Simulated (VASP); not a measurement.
The input files of a VASP run:

**INCAR**
```
! general
SYSTEM  = Sn
PREC    = Accurate
ENCUT   = 520
LREAL   = .FALSE.
LASPH   = .TRUE.

! electronic loop
EDIFF   = 1E-7
NELM    = 100
ALGO    = Normal
LMAXMIX = 4
LMIXTAU = .TRUE.

! smearing
ISMEAR  = 1
SIGMA   = 0.1

! functional
METAGGA = R2SCAN

! ions
ISIF    = 2

! output
LWAVE   = .FALSE.
LCHARG  = .FALSE.
```

File KPOINTS:
```
Automatic mesh
0
Gamma
10 10 10
0 0 0
```

POSCAR:
```
Sn
1.0
  0.0000000000   3.2812117844   3.2812117844
  3.2812117844   0.0000000000   3.2812117844
  3.2812117844   3.2812117844   0.0000000000
Sn
2
direct
  0.0000000000   1.0000000000   1.0000000000
  0.2500000000   0.2500000000   0.2500000000
```

POTCAR, in this order: Sn_d (PBE.64 set). Program: vasp_std.

Q: Write an equivalent input for the unnamed code.

A: One equivalent input (not run):
Unnamed-code input:
```yaml
crystal:
  lattice:
    - [0.0000000, 3.2812118, 3.2812118]
    - [3.2812118, 0.0000000, 3.2812118]
    - [3.2812118, 3.2812118, 0.0000000]
  atoms:
    - { symbol: Sn, position: [0.0000000, 1.0000000, 1.0000000] }
    - { symbol: Sn, position: [0.2500000, 0.2500000, 0.2500000] }
kpoints:
  mp_grid: { grid: [10, 10, 10] }
hamiltonian:
  xc: r2scan
  pseudopotentials: { kind: paw }
scf:
  occupations: { method: methfessel_paxton, width: 0.1 }
  max_iter: 100
output: { forces: true, stress: true, eigenvalues: true }
```
The two are equivalent in intent, not identical: each code has its own PAW files, so the cut-off isn't converted (ENCUT is set for VASP's; basis.ecutwfc is left out, and the unnamed code then takes the one that its files recommend); the unnamed code stops its SCF on the density residual and VASP on the energy change (EDIFF).

The crystal is elemental Sn in the diamond structure, grey tin, stable below 13 °C. It was relaxed first.
